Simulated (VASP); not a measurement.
```xyz
4
Lattice="1.8231 -3.1578 0.0000 1.8231 3.1578 0.0000 0.0000 0.0000 5.4966" Properties=species:S:1:pos:R:3 pbc="T T T"
Mn     3.6463     0.0000     2.7483
Mn     3.6463     0.0000     5.4966
As     1.8231     1.0526     1.3741
As     1.8231    -1.0526     4.1224
```
Starting moments (μB, in the order of the record's atoms Mn Mn As As): 2.9 2.9 -0.1 -0.1.

These are PBE GGA, VASP's PBE PAW potentials (set 64) (plane waves; VASP) values and carry that method's errors. Numerical set-up: 480 eV cut-off, 18×18×8 Γ-centred mesh, first-order Methfessel-Paxton smearing of 0.10 eV, potentials Mn_pv As.

Each row applies one change to this cell, which was relaxed at other settings and keeps the small stress of the first row; at a fixed cut-off the stress holds a Pulay part, so it need not integrate to ΔE exactly. Stress is in GPa, positive when the cell is compressed.

```tsv
change	ΔE (meV/atom)	σxx	σyy	σzz	largest shear component, with its sign (GPa)	largest force (eV/Å)	moment (μB)
none	0.0	0.32	0.32	0.27	0.00	0.000	5.61
uniaxial strain of +0.5 % along z	0.0	0.14	0.14	-0.50	0.00	0.000	5.66
uniaxial strain of -0.5 % along z	0.4	0.53	0.53	1.02	0.00	0.000	5.56
uniaxial strain of +1.0 % along z	0.4	0.03	0.03	-1.18	0.00	0.000	5.71
uniaxial strain of -1.0 % along z	1.1	0.78	0.78	1.71	0.00	0.000	5.51
uniaxial strain of +1.5 % along z	1.0	-0.04	-0.04	-1.77	0.00	0.000	5.77
uniaxial strain of -1.5 % along z	2.2	1.05	1.05	2.29	0.00	0.000	5.45
uniaxial strain of +2.0 % along z	1.9	-0.11	-0.11	-2.33	0.00	0.000	5.83
uniaxial strain of -2.0 % along z	3.5	1.35	1.35	2.85	0.00	0.000	5.39
uniaxial strain of +2.5 % along z	3.1	-0.19	-0.19	-2.86	0.00	0.000	5.89
uniaxial strain of -2.5 % along z	5.2	1.69	1.69	3.54	0.00	0.000	5.34
uniaxial strain of +3.0 % along z	4.5	-0.29	-0.29	-3.38	0.00	0.000	5.94
uniaxial strain of -3.0 % along z	7.2	2.06	2.06	4.38	0.00	0.000	5.30
```

Failed runs are left out, and for metals the shear rows, which the mesh's noise covers.

The compound is MnAs in the NiAs type structure. The spin order is the one that the start imposed; others were not tried in this run.
